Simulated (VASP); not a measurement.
Below: the electronic bands of MgSe (001), 5 units.

Level of theory: PBE; plane waves and PAW (Mg, Se), in VASP 6.6.1. Settings: PAW datasets (Mg, Se), PAW release PBE 64, 8×8×1 k-mesh, ENCUT 300 eV, ISMEAR 0, SIGMA 0.05 eV. Semilocal band edges put the ionisation potential too low and the gap too small. The cell in the plane was kept as given and was not relaxed here.

Electronic bands along the path, in eV, zero at the valence-band top; v1 is the highest filled band, c1 the lowest empty one:

```csv
point,v4,v3,v2,v1,c1,c2,c3,c4
M,-1.90,-1.88,-1.08,-0.91,1.81,2.21,2.49,3.51
0.54 of the way,-1.01,-0.59,-0.46,-0.35,4.26,4.38,4.68,4.96
Γ,-0.34,-0.34,-0.01,-0.01,2.15,2.46,2.65,3.43
0.46 of the way,-0.37,-0.30,-0.24,-0.01,3.29,3.57,3.80,4.13
X,-0.44,-0.30,-0.18,-0.18,3.91,4.21,4.33,4.85
0.46 of the way,-1.36,-1.18,-0.76,-0.66,3.53,3.63,3.76,3.88
M,-1.90,-1.88,-1.08,-0.91,1.81,2.21,2.49,3.51
```

Of the projections kept (Mg, Se), the largest for each band there; the rest of the weight can lie on other orbitals:

```csv
point,v4,v3,v2,v1,c1,c2,c3,c4
M,Se 0.92,Se 0.83,Se 0.88,Se 0.94,Mg 0.79,Mg 0.71,Mg 0.59,Mg 0.56
Γ,Se 0.95,Se 0.94,Se 0.96,Se 0.96,Mg 0.64,Mg 0.52,Se 0.52,Mg 0.51
X,Se 0.98,Se 0.97,Se 0.97,Se 0.97,Se 0.62,Se 0.71,Se 0.63,Se 0.68
M,Se 0.92,Se 0.83,Se 0.88,Se 0.94,Mg 0.79,Mg 0.71,Mg 0.59,Mg 0.56
```

**Question.** What are the main numbers here, and why do they look so?

On this path the gap is indirect, 1.81 eV, with the valence top between Γ and X and the conduction bottom at M. The least direct gap is 2.16 eV. The 40 valence electrons fill 20 bands exactly, which allows a gap.

Measured cost of this study's runs, whether or not they are used above (VASP, PBE, MgSe, 10 atoms, k-mesh 8×8×1, cutoff 300 eV), all on 4 MPI ranks of Intel Xeon 6975P-C (Granite Rapids), shared host:

| run | runs | wall time |
| --- | --- | --- |
| relaxation of atoms | 1 | 53 s |
| SCF, bands and DOS | 1 | 33 s |
| SCF | 2 | 11 to 12 s each |

[Lines on the potential files, build, host, timing and source positions are cut from VASP's logs without a mark.]

[Logs are printed without paths, hosts, clocks, repeated set-up lines and the standing remarks that a program may print on its own settings, such as how far it seeks lower states.]

[Hosts, paths, dates, database ids (printed as entryN), source tags and the programs' standing remarks are cut or masked in the printed files.]

[Runs that stopped without an error message from VASP are left out.]

[In band tables of VASP the shares of atoms and orbitals are scaled to a sum of 1 inside the atoms' spheres.]
